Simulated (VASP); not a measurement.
These are PBE GGA, VASP's PBE PAW potentials (set 64) (plane waves; VASP) values and carry that method's errors.

VASP ran on this input.

### KPOINTS
```
Automatic mesh
0
Gamma
11 11 11
0 0 0
```

INCAR:
```
ALGO=Normal
EDIFF=1E-6
ENCUT=400
GGA=PE
ISIF=2
ISMEAR=1
ISYM=0
LASPH=.TRUE.
LCHARG=.FALSE.
LMAXMIX=4
LREAL=.FALSE.
LWAVE=.FALSE.
NELM=100
PREC=Accurate
SIGMA=0.1
SYSTEM=NiAl
```

POSCAR:
```
NiAl
2.863090
  1.0000000000   0.0000000000   0.0000000000
  0.0000000000   1.0363491892   0.0000000000
  0.0000000000   0.0000000000   1.0353244222
Al Ni
1 1
direct
  0.5000000000   0.5000000000   0.5000000000
  0.0091040000   0.0000000000   0.0000000000
```

POTCAR, in this order: Al Ni (PBE.64 set). Program: vasp_std.

The run wrote:

File OUTCAR:
```
 ion  position               nearest neighbor table
   1  0.500  0.500  0.500-   2 2.52   2 2.52   2 2.52   2 2.52   2 2.55   2 2.55   2 2.55   2 2.55
 Subroutine IBZKPT returns following result:
 Found    666 irreducible k-points:

 Following reciprocal coordinates:
            Coordinates               Weight
  0.000000  0.000000  0.000000      1.000000
  0.090909  0.000000  0.000000      2.000000
  0.181818  0.000000  0.000000      2.000000
  0.272727  0.000000  0.000000      2.000000
  0.363636  0.000000  0.000000      2.000000
  0.454545  0.000000  0.000000      2.000000
  0.000000  0.090909  0.000000      2.000000
  0.090909  0.090909  0.000000      2.000000
  0.090909 -0.090909  0.000000      2.000000
  0.181818  0.090909  0.000000      2.000000
  0.181818 -0.090909  0.000000      2.000000
  0.272727  0.090909  0.000000      2.000000
  0.272727 -0.090909  0.000000      2.000000
  0.363636  0.090909  0.000000      2.000000
  0.363636 -0.090909  0.000000      2.000000
  0.454545  0.090909  0.000000      2.000000
  0.454545 -0.090909  0.000000      2.000000
  0.000000  0.181818  0.000000      2.000000
  0.090909  0.181818  0.000000      2.000000
  0.090909 -0.181818  0.000000      2.000000
  0.181818  0.181818  0.000000      2.000000
  0.181818 -0.181818  0.000000      2.000000
  0.272727  0.181818  0.000000      2.000000
  0.272727 -0.181818  0.000000      2.000000
  0.363636  0.181818  0.000000      2.000000
  0.363636 -0.181818  0.000000      2.000000
  0.454545  0.181818  0.000000      2.000000
  0.454545 -0.181818  0.000000      2.000000
  0.000000  0.272727  0.000000      2.000000
  0.090909  0.272727  0.000000      2.000000
  0.090909 -0.272727  0.000000      2.000000
  0.181818  0.272727  0.000000      2.000000
  0.181818 -0.272727  0.000000      2.000000
...
```

OSZICAR:
```
       N       E                     dE             d eps       ncg     rms          rms(c)
DAV:   1     0.333846031948E+02    0.33385E+02   -0.47983E+03 13604   0.109E+03
DAV:   2    -0.108868728232E+02   -0.44271E+02   -0.41960E+02 13392   0.187E+02
DAV:   3    -0.118743628332E+02   -0.98749E+00   -0.97800E+00 15852   0.360E+01
DAV:   4    -0.118901566016E+02   -0.15794E-01   -0.15782E-01 15706   0.413E+00
DAV:   5    -0.118905980251E+02   -0.44142E-03   -0.44141E-03 15224   0.695E-01    0.116E+01
DAV:   6    -0.140172932224E+02   -0.21267E+01   -0.59824E+01 14884   0.131E+02    0.163E+01
DAV:   7    -0.105388866883E+02    0.34784E+01   -0.17045E+01 14718   0.782E+01    0.122E+00
DAV:   8    -0.105275052339E+02    0.11381E-01   -0.50184E-01 15960   0.895E+00    0.974E-01
DAV:   9    -0.105145085309E+02    0.12997E-01   -0.54743E-02 15668   0.373E+00    0.180E-01
DAV:  10    -0.105141172190E+02    0.39131E-03   -0.15629E-03 15390   0.596E-01    0.696E-02
DAV:  11    -0.105141135391E+02    0.36799E-05   -0.46601E-05 15706   0.716E-02    0.231E-02
DAV:  12    -0.105141119879E+02    0.15512E-05   -0.26291E-06 11758   0.270E-02    0.487E-03
DAV:  13    -0.105141113455E+02    0.64244E-06   -0.46366E-07  6936   0.785E-03
   1 F= -.10514111E+02 E0= -.10513979E+02  d E =-.396752E-03
```

File OUTCAR:
```
------------------------ aborting loop because EDIFF is reached ----------------------------------------
  FORCE on cell =-STRESS in cart. coord.  units (eV):
  Direction    XX          YY          ZZ          XY          YZ          ZX
  --------------------------------------------------------------------------------------
  Total       -0.7128173     -0.9916823     -0.9838233      0.0000014     -0.0000002      0.0000000
  in kB      -45.3525013    -63.0950944    -62.5950680      0.0000873     -0.0000140      0.0000011
  external PRESSURE =     -57.0142213 kB  Pullay stress =       0.0000000 kB
  volume of cell :       25.18
      direct lattice vectors                 reciprocal lattice vectors
     2.863090000  0.000000000  0.000000000     0.349272988  0.000000000  0.000000000
     0.000000000  2.967161000  0.000000000     0.000000000  0.337022494  0.000000000
     0.000000000  0.000000000  2.964227000     0.000000000  0.000000000  0.337356080
 POSITION                                       TOTAL-FORCE (eV/Angst)
 -----------------------------------------------------------------------------------
      1.43155      1.48358      1.48211         0.124705     -0.000000     -0.000006
      0.02607      0.00000      0.00000        -0.124705      0.000000      0.000006
 -----------------------------------------------------------------------------------
    total drift:                                0.000470      0.000000      0.000012
  FREE ENERGIE OF THE ION-ELECTRON SYSTEM (eV)
  ---------------------------------------------------
  free  energy   TOTEN  =       -10.5141113455 eV

  energy  without entropy=      -10.5137145937  energy(sigma->0) =      -10.51397909
```
(Selected blocks of OUTCAR.)

The compound is NiAl in the CsCl type structure. The cell was not relaxed at this level, atoms are displaced from their ideal sites. The run is one of a series of settings (ISYM = 0 against the base run), some of them coarse on purpose. The run is not spin-polarised, so no magnetic state was tried. The electron count is odd and the run is not spin-polarised, which forces a metal.
